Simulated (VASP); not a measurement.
Consider the following.

```
Pb
1.0
    0.00000     2.34844     2.34844
    2.34844     0.00000     2.34844
    2.34844     2.34844     0.00000
Pb
1
Direct
  0.00000   0.00000   0.00000
```

Computed with PBEsol GGA, VASP's PBE PAW potentials (set 64) (plane waves; VASP). Run with 500 eV cut-off, 13×13×13 Γ-centred mesh, first-order Methfessel-Paxton smearing of 0.10 eV, potentials Pb_d.

Energy and stress use the plane-wave basis of the starting cell.

The ions, cell shape and volume at an external pressure of 20.0 GPa are relaxed. Which structure does the run end with?

```
Pb
1.0
    0.00000     2.27945     2.27945
    2.27945     0.00000     2.27945
    2.27945     2.27945     0.00000
Pb
1
Cartesian
  2.27945   0.00000   2.27945
```
Space group Fm-3m (225), at a tolerance of 0.03 Å.

How do energy and volume change from the first to the last step?

The energy (σ→0) changes by +201.4 meV/atom and the volume by -8.6 %, in 4 ionic steps.

```tsv
step	E(σ→0) (eV)	max force (eV/Å)	pressure (GPa)	volume (Å³)
1	-3.8859	0.000	9.94	25.90
2	-2.9945	0.000	48.93	20.27
3	-3.6915	0.000	19.61	23.74
4	-3.6845	0.000	19.92	23.69
```

The compound is Pb in the fcc structure. This run relaxes it under an external pressure of 20 GPa. Symmetry was kept, so distortions that lower it aren't found.
